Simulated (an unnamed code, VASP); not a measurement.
# Cross-check of Mg3ZnP between VASP and the unnamed code

Wanted: the spread between two codes on one cell, functional and k mesh. The cell is taken from a series of runs on this material, whose earlier steps may have relaxed, scaled, displaced or heated it; both programs get it as it stands.

Main program and level: unnamed code; plane waves, with VASP 6.6.1 beside it; PBE.

## 1. Set-up

The structure is cubic, space group Pm-3m (No. 221). Conventional cell: a = 4.391 Å, b = 4.391 Å, c = 4.391 Å, α = 90.00°, β = 90.00°, γ = 90.00°. Zn has 6 Mg at 2.20 Å nearest. Nearest to P lie 12 Mg at 3.10 Å. Nearest to Mg lie 2 Zn at 2.20 Å and 4 P at 3.10 Å and 8 Mg at 3.10 Å. Farther neighbours are not listed.

## 2. VASP: relaxation of cell and atoms, PBE

The relaxed volume is the usual yardstick between codes: in a stiff, nearly cubic crystal its relative difference is about their pressure difference at one cell divided by the bulk modulus.

Lines of VASP's logs that name or quote its potential files are left out.

File INCAR:

```
SYSTEM = Mg3ZnP
ALGO     = Normal         ! electronic algorithm
EDIFF    = 1E-6           ! SCF threshold, eV
EDIFFG   = -0.015         ! ionic threshold
ENCUT    = 600            ! plane-wave cutoff, eV
GGA      = PE             ! functional
IBRION   = 2              ! ionic algorithm
ISIF     = 3              ! what is computed and relaxed
ISMEAR   = -1             ! smearing method
LASPH    = .True.         ! aspherical terms in the spheres
LCHARG   = .False.        ! write CHGCAR
LREAL    = .False.        ! projectors in reciprocal space
LWAVE    = .False.        ! write WAVECAR
NELM     = 100            ! most SCF steps
NSW      = 90             ! ionic steps
PREC     = Accurate       ! precision mode
SIGMA    = 0.05           ! smearing width, eV
```

File POSCAR:

```
Mg3ZnP
1.0
    4.3910000000      0.0000000000      0.0000000000
    0.0000000000      4.3910000000      0.0000000000
    0.0000000000      0.0000000000      4.3910000000
Zn P Mg
1 1 3
Direct
    0.5000000000      0.5000000000      0.5000000000
    0.0000000000      0.0000000000      0.0000000000
    0.5000000000      0.5000000000      0.0000000000
    0.5000000000      0.0000000000      0.5000000000
    0.0000000000      0.5000000000      0.5000000000
```

File KPOINTS:

```
k-points
0
Gamma
  6 6 6
  0 0 0
```

The projector-augmented-wave data sets are Zn, P and Mg (PBE family, release 64).

Launch:

```bash
$ mpirun -np 1 vasp_std > vasp.out
```

Numbers of over 12 decimals in the logs are rounded to 6 here.

The program printed:

```text
[banner, memory and clock lines left out]
POSCAR found type information on POSCAR ZnP Mg
 POSCAR found :  3 types and       5 ions
 LDA part: xc-table for (Slater+PW92), standard interpolation
 POSCAR, INCAR and KPOINTS ok, starting setup
 FFT: planning ... GRIDC
 FFT: planning ... GRID_SOFT
 FFT: planning ... GRID
 WAVECAR not read
 entering main loop
N       E                     dE             d eps       ncg     rms          rms(c)
DAV:   1     0.919065108316E+02    0.91907E+02   -0.10546E+04   600   0.160E+03
DAV:   2    -0.242915676415E+01   -0.94336E+02   -0.93183E+02   628   0.279E+02
DAV:   3    -0.758198494762E+01   -0.51528E+01   -0.50601E+01   761   0.604E+01
DAV:   4    -0.764828712299E+01   -0.66302E-01   -0.66194E-01   712   0.687E+00
DAV:   5    -0.764890781692E+01   -0.62069E-03   -0.62068E-03   782   0.642E-01    0.509E+00
DAV:   6    -0.734494146026E+01    0.30397E+00   -0.16258E+00   761   0.213E+01    0.226E+00
DAV:   7    -0.726720346263E+01    0.77738E-01   -0.25120E-01   684   0.718E+00    0.136E+00
DAV:   8    -0.724149650664E+01    0.25707E-01   -0.47081E-02   684   0.239E+00    0.202E-01
DAV:   9    -0.724086597303E+01    0.63053E-03   -0.36289E-03   778   0.703E-01    0.107E-01
DAV:  10    -0.724076372640E+01    0.10225E-03   -0.72760E-04   698   0.298E-01    0.303E-02
DAV:  11    -0.724075729432E+01    0.64321E-05   -0.62304E-05   748   0.724E-02    0.181E-02
DAV:  12    -0.724075783852E+01   -0.54421E-06   -0.75053E-06   705   0.262E-02
   1 F= -.72407578E+01 E0= -.72269181E+01  d E =-.724076E+01
[...]
2 F= -.90576686E+01 E0= -.90439818E+01  d E =-.181691E+01
[...]
3 F= -.90634139E+01 E0= -.90498711E+01  d E =-.182266E+01
       N       E                     dE             d eps       ncg     rms          rms(c)
DAV:   1    -0.907141262073E+01   -0.79988E-02   -0.11250E-01   733   0.424E+00    0.627E-01
DAV:   2    -0.906438161973E+01    0.70310E-02   -0.46070E-02   740   0.292E+00    0.186E-01
DAV:   3    -0.906374556445E+01    0.63606E-03   -0.15458E-03   670   0.540E-01    0.105E-01
DAV:   4    -0.906347245764E+01    0.27311E-03   -0.20046E-04   740   0.121E-01    0.308E-02
DAV:   5    -0.906344382637E+01    0.28631E-04   -0.35192E-05   635   0.475E-02    0.675E-03
DAV:   6    -0.906344406652E+01   -0.24015E-06   -0.32903E-06   585   0.993E-03
   4 F= -.90634441E+01 E0= -.90498734E+01  d E =-.182269E+01
[... lines that VASP prints between these steps are left out, but for these:]
 ZBRENT: interpolating
 reached required accuracy - stopping structural energy minimisation
```

Hardware: 1 MPI rank of an x86-64 processor (model not recorded), shared host.

OUTCAR, selected parts (step 2):

```text
 ion  position               nearest neighbor table
   1  0.500  0.500  0.500-   3 2.20   4 2.20   5 2.20   3 2.20   4 2.20   5 2.20
   2  0.000  0.000  0.000-   3 3.10   4 3.10   5 3.10   4 3.10   5 3.10   3 3.10   5 3.10   5 3.10
                             3 3.10   4 3.10   4 3.10   3 3.10
   3  0.500  0.500  0.000-   1 2.20   1 2.20   4 3.10   5 3.10   2 3.10   4 3.10   5 3.10   2 3.10
                             4 3.10   4 3.10   2 3.10   5 3.10   5 3.10   2 3.10
   4  0.500  0.000  0.500-   1 2.20   1 2.20   3 3.10   5 3.10   2 3.10   3 3.10   2 3.10   3 3.10
                             5 3.10   3 3.10   2 3.10   5 3.10   2 3.10   5 3.10
   5  0.000  0.500  0.500-   1 2.20   1 2.20   3 3.10   4 3.10   2 3.10   3 3.10   2 3.10   4 3.10
                             2 3.10   2 3.10   3 3.10   4 3.10   3 3.10   4 3.10

----------------------------------------------------------------------------------------

  volume of cell :      84.6623

  direct lattice vectors                    reciprocal lattice vectors
     4.391000000  0.000000000  0.000000000     0.227738556  0.000000000  0.000000000
     0.000000000  4.391000000  0.000000000     0.000000000  0.227738556  0.000000000
     0.000000000  0.000000000  4.391000000     0.000000000  0.000000000  0.227738556

 Following reciprocal coordinates:
            Coordinates               Weight
  0.000000  0.000000  0.000000      1.000000
  0.166667  0.000000  0.000000      6.000000
  0.333333  0.000000  0.000000      6.000000
  0.500000  0.000000  0.000000      3.000000
  0.166667  0.166667  0.000000     12.000000
  0.333333  0.166667  0.000000     24.000000
  0.500000  0.166667  0.000000     12.000000
  0.333333  0.333333  0.000000     12.000000
  0.500000  0.333333  0.000000     12.000000
[...]
4      -5.7426      2.00000
      5      -5.7421      2.00000
      6      -5.7339      2.00000
      7      -3.8699      2.00000
      8      -1.2921      2.00000
      9      -0.4707      2.00000
     10       1.1363      2.00000
     11       1.6335      1.99997
     12       2.3902      0.03433
     13       2.9159      0.00000
     14       4.3738      0.00000
     15       5.2660      0.00000

 k-point     9 :       0.5000    0.3333    0.0000
  band No.  band energies     occupation
      1      -6.8355      2.00000
      2      -5.8903      2.00000
      3      -5.8538      2.00000
      4      -5.7438      2.00000
      5      -5.7418      2.00000
      6      -5.7284      2.00000
      7      -3.7677      2.00000
      8      -1.3532      2.00000
      9      -1.0540      2.00000
     10       1.3316      2.00000
     11       2.1684      1.19173
     12       2.3006      0.18955
     13       2.5885      0.00066
     14       4.2228      0.00000
     15       5.1778      0.00000

 k-point    10 :       0.5000    0.5000    0.0000
  band No.  band energies     occupation
      1      -6.7956      2.00000
      2      -5.8882      2.00000
      3      -5.8456      2.00000
      4      -5.7432      2.00000
      5      -5.7432      2.00000
      6      -5.7209      2.00000
      7      -3.4949      2.00000
      8      -1.6058      2.00000
      9      -1.6058      2.00000
     10       1.4148      2.00000
     11       2.4854      0.00519
     12       2.8178      0.00001
     13       2.8178      0.00001
     14       3.3830      0.00000
     15       4.7936      0.00000

 k-point    11 :       0.1667    0.1667    0.1667
  band No.  band energies     occupation
      1      -7.0780      2.00000
      2      -5.8907      2.00000
      3      -5.8907      2.00000
      4      -5.7419      2.00000
      5      -5.7419      2.00000
      6      -5.7390      2.00000
      7      -3.9587      2.00000
      8      -0.2998      2.00000
      9      -0.2998      2.00000
     10       1.2071      2.00000
     11       1.3234      2.00000
     12       2.7143      0.00005
     13       2.7143      0.00005
     14       4.7276      0.00000
     15       4.7276      0.00000

------------------------ aborting loop because EDIFF is reached ----------------------------------------

  FORCE on cell =-STRESS in cart. coord.  units (eV):
  Direction    XX          YY          ZZ          XY          YZ          ZX
  --------------------------------------------------------------------------------------
  augment    31.82437    31.82437    31.82437    -0.00000    -0.00000    -0.00000
  -------------------------------------------------------------------------------------
  Total       -0.0745262     -0.0745262     -0.0745262      0.0000000      0.0000000     -0.0000000
  in kB       -1.0190451     -1.0190451     -1.0190451      0.0000000      0.0000000     -0.0000000
  external PRESSURE =      -1.0190451 kB  Pullay stress =       0.0000000 kB

 VOLUME and BASIS-vectors are now :
 -----------------------------------------------------------------------------
  energy-cutoff  :      600.00
  volume of cell :      117.17
      direct lattice vectors                 reciprocal lattice vectors
     4.893377864  0.000000000  0.000000000     0.204357813  0.000000000  0.000000000
    -0.000000000  4.893377864  0.000000000    -0.000000000  0.204357813  0.000000000
    -0.000000000 -0.000000000  4.893377864    -0.000000000 -0.000000000  0.204357813

 POSITION                                       TOTAL-FORCE (eV/Angst)
 -----------------------------------------------------------------------------------
      2.44669      2.44669      2.44669        -0.000000     -0.000000      0.000000
      0.00000      0.00000      0.00000         0.000000      0.000000      0.000000
      2.44669      2.44669      0.00000         0.000000      0.000000      0.000000
      2.44669      0.00000      2.44669         0.000000      0.000000      0.000000
     -0.00000      2.44669      2.44669         0.000000      0.000000      0.000000
 -----------------------------------------------------------------------------------
    total drift:                                0.000000      0.000000      0.000000

  FREE ENERGIE OF THE ION-ELECTRON SYSTEM (eV)
  ---------------------------------------------------
  free  energy   TOTEN  =        -9.0634440665 eV

  energy  without entropy=       -9.0363026429  energy(sigma->0) =       -9.04987335

 reached required accuracy - stopping structural energy minimisation

[... 9 further parts left out ...]
```

## 3. The unnamed code: relaxation of cell and atoms, PBE

The unnamed code runs on its PAW soft_1 files.

The same cell, functional, mesh and smearing now go to the unnamed code, which takes its cutoff from its data sets.

File input.yaml:

```yaml
crystal:
  lattice:
    - [4.391, 0.0, 0.0]
    - [0.0, 4.391, 0.0]
    - [0.0, 0.0, 4.391]
  atoms:
    - { symbol: Zn, position: [0.5, 0.5, 0.5] }
    - { symbol: P, position: [0.0, 0.0, 0.0] }
    - { symbol: Mg, position: [0.5, 0.5, 0.0] }
    - { symbol: Mg, position: [0.5, 0.0, 0.5] }
    - { symbol: Mg, position: [0.0, 0.5, 0.5] }
kpoints:
  mp_grid: { grid: [6, 6, 6] }
scf:
  occupations: { method: fermi_dirac, width: 0.05 }
hamiltonian:
  xc: pbe
  pseudopotentials: { kind: paw, paw: { folder: soft_1 } }
relax:
  f_tol: 0.015
  max_steps: 70
  cell: {}
output:
  forces: true
  stress: true
```

Launch:

```bash
$ dft run input.yaml --threads 4 --pin off --max-ram 8192MiB --backend cpu --events-out ev --progress --plain --runs-dir out
```

The program printed:

```text
Engine: dft, aarch64-unknown-linux-gnu
Pseudopotentials: kind: paw
Pseudopotential: Zn, paw, valence charge 12, recommended cutoff 420 eV (normal), soft_1/Zn.paw
Pseudopotential: P, paw, valence charge 5, recommended cutoff 420 eV (normal), soft_1/P.paw
Pseudopotential: Mg, paw, valence charge 10, recommended cutoff 420 eV (normal), soft_1/Mg.paw
Functional definition: PBE
  parameter kappa = 0.804
  parameter beta = 0.066725
  exchange = pbe_x(kappa = kappa, mu = beta*pi^2/3)
  correlation = pbe_c(beta = beta)
Crystal: 5 atoms, lattice volume = 84.662 Å³
Basis set: ecut = 420 eV, 1647 PW (Γ), exchange–correlation on 60×60×60 points (8 copies of the dense FFT grid, shifted against one another)
Bands: 29, of which v1, the nominal top of the filled ones, is band 24 counted from 1 (23 counted from 0)
Symmetry: 48 space group operations
Space group: Pm-3m (ITA 221), of the structure as read, at distance tolerance 4.4e-5 Å
k-points: 20 of 216
Non-local potential: Zn, projectors of the file, l = 0: 2, l = 1: 2, l = 2: 3, l = 3: 1
Non-local potential: P, projectors of the file, l = 0: 2, l = 1: 2, l = 2: 1
Non-local potential: Mg, projectors of the file, l = 0: 3, l = 1: 2, l = 2: 1
PAW form: soft (Blöchl's): semilocal exchange-correlation on the pseudo side does not see the compensation charge
PAW one-centre angular grid: Zn, 590 points (default); XC on 64 Gauss nodes
PAW one-centre angular grid: P, 110 points (default); XC on 64 Gauss nodes
PAW one-centre angular grid: Mg, 110 points (default); XC on 64 Gauss nodes
Initial density: superposition of atomic densities (chi_scale 0.1, normalization cell, long waves kept (reshape's long-wave potential 0.00 eV rms))
Initial wavefunctions: pseudopotential atomic-orbital guess
Functional: x = pbe(κ = 0.804, μ = 0.219515), c = pbe(β = 0.066725)
SCF iter   1: F=—  HF=-9842.934854 eV  |F-HF|=—  |Δ(HF+E_count)|=         —  Δρ=5.83e-2  dr2=2.34e0  ethr=3.10e-3  ⟨swp⟩=8.7  Hψ=3097  notcnv=0
preconditioner: auto → Kerker (q_TF=auto, 2.473 Å⁻¹)  [metal: Δε(μ)=0.103 eV  Ē_g=9.028 eV  σ=0.050 eV  W_gap=0.41  n_scr=18 (ndim 8)  ℏωp=19.4 eV  f_vac=0.000  D(μ)=2.41/eV (n_scr^D=18)]
SCF iter   2: F=—  HF=-9842.491594 eV  |F-HF|=—  |Δ(HF+E_count)|=   4.43e-1  Δρ=2.23e-2  dr2=5.53e-1  ethr=3.10e-3  ⟨swp⟩=2.0  Hψ=1070  notcnv=0  defer=2
SCF iter   3: F=—  HF=-9842.397795 eV  |F-HF|=—  |Δ(HF+E_count)|=   9.38e-2  Δρ=1.35e-2  dr2=2.01e-1  ethr=1.18e-3  ⟨swp⟩=2.7  Hψ=1077  notcnv=0  defer=2
SCF iter   4: F=—  HF=-9842.374167 eV  |F-HF|=—  |Δ(HF+E_count)|=   2.36e-2  Δρ=5.17e-3  dr2=4.04e-2  ethr=4.29e-4  ⟨swp⟩=2.0  Hψ=904  notcnv=0  defer=2
SCF iter   5: F=—  HF=-9842.368343 eV  |F-HF|=—  |Δ(HF+E_count)|=   5.82e-3  Δρ=1.11e-3  dr2=1.70e-3  ethr=8.59e-5  ⟨swp⟩=2.0  Hψ=839  notcnv=0  defer=2
SCF iter   6: F=—  HF=-9842.368326 eV  |F-HF|=—  |Δ(HF+E_count)|=   1.63e-5  Δρ=8.94e-4  dr2=3.52e-4  ethr=3.61e-6  ⟨swp⟩=3.0  Hψ=1090  notcnv=0  defer=2
SCF iter   7: F=—  HF=-9842.368332 eV  |F-HF|=—  |Δ(HF+E_count)|=   5.30e-6  Δρ=1.91e-4  dr2=2.45e-5  ethr=7.50e-7  ⟨swp⟩=2.0  Hψ=678  notcnv=0  defer=2
SCF iter   8: F=—  HF=-9842.368539 eV  |F-HF|=—  |Δ(HF+E_count)|=   2.08e-4  Δρ=5.45e-5  dr2=2.00e-6  ethr=5.21e-8  ⟨swp⟩=2.0  Hψ=923  notcnv=0  defer=2
SCF iter   9: F=—  HF=-9842.368540 eV  |F-HF|=—  |Δ(HF+E_count)|=   9.85e-7  Δρ=1.15e-5  dr2=1.24e-7  ethr=4.26e-9  ⟨swp⟩=2.9  Hψ=894  notcnv=0  defer=2
SCF iter  10: F=-9842.368540 eV  HF=-9842.368540 eV  |F-HF|=6.78e-10  |Δ(HF+E_count)|=   3.86e-8  Δρ=1.62e-6  dr2=2.27e-9  ethr=2.13e-10  ⟨swp⟩=4.5  Hψ=1856  notcnv=0
SCF 1 converged in 10 iterations: F = -9842.368540 eV  dr2 = 2.27e-9
  greatest PAW one-centre occupation: 1.000 electrons in one spin orbital (limit 2), on the Mg atom at site 4 (counted from 0), in its partial waves of l = 0
relax step   1: F+E_penalty+E_count = -9842.36854044 eV  Δ(F+E_penalty+E_count) = +0.000e0 eV  max|allowed force component| = 3.455e-29 eV/Å  Δτ_max = 0.0000 Å  P = +23.789 GPa  Ω = 84.662 Å³  (10 SCF iters, dr2 threshold 1.00e-7 eV, accepted)
[...]
relax step   6: F+E_penalty+E_count = -9844.19889885 eV  Δ(F+E_penalty+E_count) = -2.320e-2 eV  max|allowed force component| = 3.990e-30 eV/Å  Δτ_max = 0.0000 Å  P = +0.410 GPa  Ω = 115.804 Å³  stress off target by 4.10e-1 GPa  SCF on the basis re-selected at this cell (its energy is not comparable with the rows above)  (9 SCF iters)
[...]
relax step   7: F+E_penalty+E_count = -9844.20032315 eV  Δ(F+E_penalty+E_count) = -1.424e-3 eV  max|allowed force component| = 7.718e-30 eV/Å  Δτ_max = 0.0000 Å  P = +0.056 GPa  Ω = 116.860 Å³  energy of the carried Pulay correction = -1.022e-4 eV  (5 SCF iters, dr2 threshold 4.20e-7 eV, accepted)
[...]
relax step   8: F+E_penalty+E_count = -9844.20033673 eV  Δ(F+E_penalty+E_count) = -1.358e-5 eV  max|allowed force component| = 9.256e-30 eV/Å  Δτ_max = 0.0000 Å  P = +0.004 GPa  Ω = 117.020 Å³  energy of the carried Pulay correction = -1.184e-4 eV  (6 SCF iters, dr2 threshold 7.73e-9 eV, accepted)
[...]
relax step   9: F+E_penalty+E_count = -9844.20043855 eV  Δ(F+E_penalty+E_count) = -1.018e-4 eV  max|allowed force component| = 6.922e-30 eV/Å  Δτ_max = 0.0000 Å  P = +0.002 GPa  Ω = 117.020 Å³  stress off target by 1.94e-3 GPa  SCF on the basis re-selected at this cell (its energy is not comparable with the rows above)  (9 SCF iters)
basis re-selected at this cell: Δ(F+E_penalty+E_count) = -1.018e-4 eV, ΔP = -0.002 GPa vs the last step (what re-selecting the basis moved, of the pressure what is left beyond the Pulay correction that the steps carried, after the strain that the cell walked since its last selection, with what the two solves' SCF thresholds leave and, on support functions, any second-order correction that the steps lacked; it is no m [...]
SCF converged after 9 iterations
Free energy (F): -9844.200439 eV
Harris-Foulkes:  -9844.200439 eV  (|F-HF|=1.82e-12)
Internal energy: -9844.173219 eV  (E = F + TS)
E sigma→0 (E₀):  -9844.186829 eV
Entropy (-TS):   -0.027219 eV (-5.444 meV/atom)
Fermi energy:    5.137142 eV
--- Per-component energies (eV) ---
  E_band       = -1112.352788
  E_kinetic    = 420.779471
  E_local      = -8079.154051  (includes V_loc(G=0)·N_el)
  E_nonlocal   = 1432.060578
  E_hartree    = 2939.764013
  E_xc         = -227.268623
  E_vxc        = -209.935974  (∫ρ·V_xc dr)
  E_paw        = -3356.562487  (= ΣΔE_a)
  E_vpaw       = -555.630184  (= ΣTr[D̂ρ^β])
  E_aug_tail   = -0.000688  (compensation charges beyond the density's cutoff)
  E_ewald      = -2973.791433
  E_smearing   = -0.027219  (= −TS)
  E_closure    = 0.000000  (closes the sum)
  Σ components = -9844.200439   (vs F -9844.200439, Δ=0.00e0)
--- Forces (eV/Å), atoms counted from 1 ---
  atom   1  Zn     0.00000000     0.00000000    -0.00000000
  atom   2  P      0.00000000    -0.00000000    -0.00000000
  atom   3  Mg     0.00000000     0.00000000     0.00000000
  atom   4  Mg    -0.00000000    -0.00000000     0.00000000
  atom   5  Mg     0.00000000     0.00000000    -0.00000000
  max |Σ_I F_I| component: 1.80e-29 eV/Å
--- Stress (GPa, compression-positive) ---
        0.001937       0.000000       0.000000
        0.000000       0.001937      -0.000000
        0.000000      -0.000000       0.001937
  P = ⅓ Tr σ = 0.0019 GPa (0.019 kbar)
--- Relaxed structure (7 steps of the walk, 7 accepted, 2 SCFs on fresh bases) ---
  F+E_penalty+E_count = -9844.20043855 eV   max|allowed force component| = 6.922e-30 eV/Å   (the final SCF, on the basis selected at the relaxed cell)
  cell:  # Å, volume = 117.0198 Å³
    - [4.891249, 0, 0]
    - [0, 4.891249, 0.0]
    - [0, 0.0, 4.891249]
  atoms:
    - { symbol: Zn, position: [0.5, 0.5, 0.5] }
    - { symbol: P, position: [0, 0, 0] }
    - { symbol: Mg, position: [0.5, 0.5, 0] }
    - { symbol: Mg, position: [0.5, 0, 0.5] }
    - { symbol: Mg, position: [0, 0.5, 0.5] }
```

Wall time 8.5 s (4 threads of Arm Neoverse V1, shared host); peak memory 0.45 GiB.

## 4. Side by side

Known differences besides the potentials themselves: the data sets hold 47 valence electrons in the unnamed code (on its PAW soft_1 files) and 23 in VASP; the cutoff is 420 eV in the unnamed code and 600 eV in VASP; the unnamed code adds a Pulay correction to the stress that steers its cell, VASP none. Total energies have different zeros and are not compared.

Compared:

```
                                         quantity  unnamed   VASP  difference
                                      volume (Å³)  117.02  117.17     -0.13 %
edge a after relaxation, in the typed setting (Å)   4.891   4.893     -0.04 %
```

## 5. Results

| Quantity | Value |
| --- | --- |
| difference in volume (relaxation of cell and atoms, PBE) | -0.13 % |

The difference in volume is -0.13 % (relaxation of cell and atoms, PBE), within the 1.2 % picked in this series as the mark of a large difference, as far as the stopping tolerances let one tell. The data sets hold unlike numbers of valence electrons (47 in the unnamed code and 23 in VASP), so part of the differences may come from the potentials. Such differences can come from data sets, numerical settings and the points named under the comparisons, not from the functional's error against experiment.

[Lines on the potential files, build, host, timing and source positions are cut from VASP's logs without a mark.]

[Logs are printed without paths, hosts, clocks, repeated set-up lines and the standing remarks that a program may print on its own settings, such as how far it seeks lower states.]

[Hosts, paths, dates, database ids (printed as entryN), source tags and the programs' standing remarks are cut or masked in the printed files.]

[VASP runs that did not converge can be left out without a line of their own.]
